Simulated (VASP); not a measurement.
All values below come from PBE GGA, VASP's PBE PAW potentials (set 64) (plane waves; VASP).

VASP input:

File KPOINTS:
```
Automatic mesh
0
Gamma
13 13 13
0 0 0
```

POSCAR:
```
HfN
1
    0.0000000000     2.2751530000     2.2109660000
    2.2292200000     0.0000000000     2.2109660000
    2.2292200000     2.2751530000     0.0000000000
Hf N
1 1
Direct
  0.0000000000   0.0000000000   0.0000000000
  0.4955090000   0.5044910000   0.5044910000
```

INCAR:
```
GGA  =  PE
LCHARG  =  F
ENCUT  =  520
LMAXMIX  =  6   # l cut-off of mixed one-centre charges
EDIFF  =  1E-6   # SCF stop (eV)
ISIF  =  2
ISMEAR  =  0   # Gaussian
LWAVE  =  F
SIGMA  =  0.05
LREAL  =  F
NELM  =  100   # most electronic steps
NELECT  =  14.9
SYSTEM  =  HfN
ALGO  =  Normal   # blocked Davidson
PREC  =  Accurate
LASPH  =  T   # aspherical one-centre terms
```

POTCAR, in this order: Hf_pv N (PBE.64 set). Program: vasp_std.

The resulting files:

**OSZICAR**
```
       N       E                     dE             d eps       ncg     rms          rms(c)
DAV:   1     0.380722313404E+02    0.38072E+02   -0.82588E+03  7586   0.129E+03
DAV:   2    -0.233857858798E+02   -0.61458E+02   -0.58088E+02 10038   0.257E+02
DAV:   3    -0.255674538266E+02   -0.21817E+01   -0.21639E+01  9681   0.418E+01
DAV:   4    -0.255844391394E+02   -0.16985E-01   -0.16933E-01  8853   0.373E+00
DAV:   5    -0.255847059177E+02   -0.26678E-03   -0.26622E-03  9845   0.345E-01    0.522E+01
DAV:   6    -0.226398876361E+02    0.29448E+01   -0.15218E+01  8773   0.282E+01    0.431E+01
DAV:   7    -0.225908443672E+02    0.49043E-01   -0.67890E-01  8806   0.756E+00    0.270E+01
DAV:   8    -0.225791774044E+02    0.11667E-01   -0.11217E-01  9013   0.319E+00    0.604E+00
DAV:   9    -0.225702098216E+02    0.89676E-02   -0.52773E-02  8998   0.160E+00    0.162E+00
DAV:  10    -0.225697495017E+02    0.46032E-03   -0.22100E-03  8968   0.425E-01    0.371E-01
DAV:  11    -0.225697587667E+02   -0.92649E-05   -0.19832E-04  9292   0.132E-01    0.684E-02
DAV:  12    -0.225697548750E+02    0.38917E-05   -0.10580E-05  8934   0.317E-02    0.370E-02
DAV:  13    -0.225697544264E+02    0.44855E-06   -0.84225E-07  5006   0.962E-03
   1 F= -.22569754E+02 E0= -.22569548E+02  d E =-.413593E-03
```

File OUTCAR:
```
------------------------ aborting loop because EDIFF is reached ----------------------------------------
  FORCE on cell =-STRESS in cart. coord.  units (eV):
  Direction    XX          YY          ZZ          XY          YZ          ZX
  --------------------------------------------------------------------------------------
  Total        1.0304563     -0.4568162      1.6679003      0.0000000      0.0000000      0.0000000
  in kB       73.6147042    -32.6344634    119.1530246      0.0000000      0.0000000      0.0000000
  external PRESSURE =      53.3777551 kB  Pullay stress =       0.0000000 kB
  volume of cell :       22.43
      direct lattice vectors                 reciprocal lattice vectors
     0.000000000  2.275153000  2.210966000    -0.224293699  0.219765440  0.226145495
     2.229220000  0.000000000  2.210966000     0.224293699 -0.219765440  0.226145495
     2.229220000  2.275153000  0.000000000     0.224293699  0.219765440 -0.226145495
 POSITION                                       TOTAL-FORCE (eV/Angst)
 -----------------------------------------------------------------------------------
      0.00000      0.00000      0.00000         0.275725      0.000000      0.000000
      2.24924      2.27515      2.21097        -0.275725      0.000000      0.000000
 -----------------------------------------------------------------------------------
    total drift:                               -0.000138      0.000000      0.000000
  FREE ENERGIE OF THE ION-ELECTRON SYSTEM (eV)
  ---------------------------------------------------
  free  energy   TOTEN  =       -22.5697544264 eV

  energy  without entropy=      -22.5693408333  energy(sigma->0) =      -22.56954763
```
(Selected blocks of OUTCAR.)

The cell is charged, with a uniform compensating background.

The compound is HfN in the rock salt structure. The cell is strained from cubic to orthorhombic and was not relaxed at this level, and atoms are displaced from their ideal sites. The run is one of a series of settings (ISMEAR = 0, NELECT = 14.9, SIGMA = 0.05 against the base run), some of them coarse on purpose. The electron count is fractional (14.9) and the run is not spin-polarised, which forces a metal.
